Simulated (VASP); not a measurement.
VASP runs on Cu$_{3}$Au (L1_2) share one base input (PBE GGA, plane waves, VASP's PBE PAW potentials (set 64)) and change the settings named in each case.

### POSCAR
```
Cu3Au
1
    3.8250000000     0.0000000000     0.0000000000
    0.0000000000     3.8250000000     0.0000000000
    0.0000000000     0.0000000000     3.8250000000
Cu Au
3 1
Direct
  0.0000000000   0.5000000000   0.5000000000
  0.5000000000   0.0000000000   0.5000000000
  0.5000000000   0.5000000000   0.0000000000
  0.0000000000   0.0000000000   0.0000000000
```

### INCAR
```
ALGO = Normal
EDIFF = 1E-6
ENCUT = 400
GGA = PE
ISIF = 2
ISMEAR = 1
LASPH = .TRUE.
LCHARG = .FALSE.
LMAXMIX = 6
LREAL = .FALSE.
LWAVE = .FALSE.
NELM = 100
PREC = Accurate
SIGMA = 0.1
SYSTEM = Cu3Au
```

### KPOINTS
```
Automatic mesh
0
Gamma
  7 7 7
```

POTCAR, in this order: Cu Au (PBE.64 set). Program: vasp_std.

| change | E(σ→0) (eV/atom) | pressure (GPa) | −TS (eV) |
|---|---|---|---|
| base run | -3.6404 | -4.78 | -0.0022 |
| LDAU = .TRUE., LDAUJ = 0 0, LDAUL = 2 -1, LDAUTYPE = 2, LDAUU = 1.0 0 | -3.3745 | … | … |
| LDAU = .TRUE., LDAUJ = 0 0, LDAUL = 2 -1, LDAUTYPE = 2, LDAUU = 2.0 0 | -3.1200 | -5.22 | -0.0020 |
| LDAU = .TRUE., LDAUJ = 0 0, LDAUL = 2 -1, LDAUTYPE = 2, LDAUU = 3.0 0 | -2.8773 | -5.26 | -0.0020 |
| LDAU = .TRUE., LDAUJ = 0 0, LDAUL = 2 -1, LDAUTYPE = 2, LDAUU = 4.0 0 | -2.6463 | -5.28 | -0.0020 |
| LDAU = .TRUE., LDAUJ = 0 0, LDAUL = 2 -1, LDAUTYPE = 2, LDAUU = 5.0 0 | -2.4270 | -5.56 | -0.0019 |
| LDAU = .TRUE., LDAUJ = 0 0, LDAUL = 2 -1, LDAUTYPE = 2, LDAUU = 6.0 0 | -2.2194 | -5.42 | -0.0011 |
| LDAU = .TRUE., LDAUJ = 0 0, LDAUL = 2 -1, LDAUTYPE = 2, LDAUU = 8.0 0 | -1.8385 | -5.57 | 0.0010 |
| LDAU = .TRUE., LDAUJ = 0 0, LDAUL = 2 -1, LDAUTYPE = 2, LDAUU = 5.0 0, LMAXMIX = 2 | -2.4270 | -5.52 | -0.0019 |

Task: Complete the blanks.

Result: 
- LDAU = .TRUE., LDAUJ = 0 0, LDAUL = 2 -1, LDAUTYPE = 2, LDAUU = 1.0 0, pressure (GPa): -5.01
- LDAU = .TRUE., LDAUJ = 0 0, LDAUL = 2 -1, LDAUTYPE = 2, LDAUU = 1.0 0, −TS (eV): -0.0021

Energies of different potentials or functionals have different zeros. Unless said otherwise, spin-orbit coupling is left out, though it shifts the bands of the heavy elements here.

Left out are runs that ran out of time, are held back, or changed the cell or the kind of run, fixed moments of cells without a moment, rows past the twelfth, gaps on odd meshes, pressures of charged cells and columns that move by less than the noise.

The compound is Cu3Au in the L1_2 structure. The cell was not relaxed at this level. A U on the nearly filled Cu d shell of this metal shows what the setting does and is no recommended treatment. The pressure doesn't follow U smoothly (-5.56 GPa at 5 eV, -5.42 GPa at 6 eV), so small steps in it are no trend. −TS is given per cell. With Methfessel–Paxton smearing (ISMEAR = 1) it is no physical entropy term and can take either sign.
